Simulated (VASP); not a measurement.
Consider the following.

```yaml
crystal:
  lattice:
    - [0.00000, 2.96793, 2.96793]
    - [2.96793, 0.00000, 2.96793]
    - [2.96793, 2.96793, 0.00000]
  atoms:
    - { symbol: Hg, position: [0.00000, 0.00000, 0.00000] }
    - { symbol: S, position: [0.25000, 0.25000, 0.25000] }
```

All values below come from r2SCAN meta-GGA, VASP's PBE PAW potentials (set 64) (plane waves; VASP). Numerical set-up: 400 eV cut-off, 12×12×12 Γ-centred mesh, tetrahedra with Blöchl corrections, potentials Hg S.

Unless said otherwise, spin-orbit coupling is left out, though it shifts the bands of the heavy elements here.

Predict the energy per atom (σ→0), band gap (over mesh and band path) with the smallest direct gap where there is one.

```json
{
  "band gap (over mesh and band path)": "none (metal, semimetal or under 0.01 eV)",
  "energy per atom (σ→0)": "-28.871 eV/atom"
}
```

Total energies compare only between runs with the same potentials, cut-off and functional.

The compound is HgS in the zinc blende structure, metacinnabar; cinnabar is the stable form. It was relaxed first.
